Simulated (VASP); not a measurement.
OSZICAR of a VASP run on Tb (hcp):

**OSZICAR**
```
       N       E                     dE             d eps       ncg     rms          rms(c)
DAV:   1     0.418841873349E+02    0.41884E+02   -0.89526E+03  1976   0.123E+03
DAV:   2    -0.773450844683E+01   -0.49619E+02   -0.48653E+02  2091   0.259E+02
DAV:   3    -0.990079144661E+01   -0.21663E+01   -0.20352E+01  2683   0.311E+01
DAV:   4    -0.995308710874E+01   -0.52296E-01   -0.49484E-01  2362   0.466E+00
DAV:   5    -0.995439102243E+01   -0.13039E-02   -0.13021E-02  2758   0.598E-01    0.233E+01
DAV:   6    -0.994565276059E+01    0.87383E-02   -0.25742E-02  2379   0.129E+00    0.139E+01
DAV:   7    -0.994996126363E+01   -0.43085E-02   -0.45283E-02  2390   0.172E+00    0.219E-01
DAV:   8    -0.994951676549E+01    0.44450E-03   -0.25568E-03  2311   0.408E-01    0.547E-02
DAV:   9    -0.994951407331E+01    0.26922E-05   -0.22706E-04  2491   0.120E-01    0.314E-02
DAV:  10    -0.994950956419E+01    0.45091E-05   -0.33334E-05  2396   0.425E-02    0.382E-02
DAV:  11    -0.994950934045E+01    0.22375E-06   -0.46071E-06  2286   0.164E-02    0.249E-03
DAV:  12    -0.994950953523E+01   -0.19479E-06   -0.47678E-07  2431   0.560E-03    0.322E-03
DAV:  13    -0.994950947059E+01    0.64639E-07   -0.25721E-08  1388   0.125E-03
   1 F= -.99495095E+01 E0= -.99494480E+01  d E =-.994951E+01
       N       E                     dE             d eps       ncg     rms          rms(c)
DAV:   1    -0.994964773572E+01   -0.13820E-03   -0.49469E-03  2006   0.518E-01    0.450E-02
DAV:   2    -0.994958018659E+01    0.67549E-04   -0.85507E-05  2341   0.787E-02    0.270E-02
DAV:   3    -0.994955182961E+01    0.28357E-04   -0.36249E-05  2465   0.466E-02    0.147E-02
DAV:   4    -0.994955180855E+01    0.21062E-07   -0.56617E-06  2515   0.176E-02    0.667E-03
DAV:   5    -0.994955179583E+01    0.12712E-07   -0.11940E-07  1596   0.274E-03
   2 F= -.99495518E+01 E0= -.99494726E+01  d E =-.423252E-04
```

Problem. Which electronic solver shows in the log?

Solution. It is blocked Davidson (ALGO = Normal, or the opening steps of other solvers). The INCAR had ALGO = Normal.

Problem. Can the final energy be trusted as converged?

Solution. The run converged. It stopped with EDIFF = 1E-7, NELM = 100, NSW = 30 and EDIFFG = -0.01 after 2 ionic steps (PBEsol GGA, plane waves, VASP's PBE PAW potentials (set 64)). The 4f electrons are frozen in the core of the lanthanide potential, so the 4f levels and their magnetism are missing.

The compound is Tb in the hcp structure. This cell is one point of a volume scan, at 1.06 of the reference volume. Symmetry was kept, so distortions that lower it aren't found.
